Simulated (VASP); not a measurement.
OSZICAR of a VASP run on Ag:

### OSZICAR
```
       N       E                     dE             d eps       ncg     rms           ort
SDA:   1    -0.151096269878E+00   -0.15110E+00    0.00000E+00    10   0.952E-08   0.000E+00
CGA:   2    -0.151096273243E+00   -0.33651E-08   -0.36215E-08    10   0.799E-09  -0.780E-09
   1 F= -.15109627E+00 E0= -.15109627E+00  d E =-.387040E-14  mag=     1.0000
```

Question: Which electronic solver shows in the log?

Answer: It is steepest descent (the opening step of the all-band solvers) and then all-band conjugate gradients (ALGO = All or Conjugate). The INCAR had ALGO = All.

Question: How was spin treated?

Answer: Collinear spin (ISPIN = 2): the summary line carries one mag value, 1.00 μB in the cell.

Question: Can the final energy be trusted as converged?

Answer: The calculation finished and met its thresholds. It stopped with EDIFF = 1E-6, NELM = 200 (LDA (Ceperley-Alder, Perdew-Zunger), plane waves, VASP's LDA PAW potentials (set 64)). It started from the wavefunctions of an earlier run, which is why two steps were enough.

The cell is a free atom in a box. The total moment is imposed (NUPDOWN = 1), which fits silver's ground state: a filled 4d shell and one unpaired 5s electron.
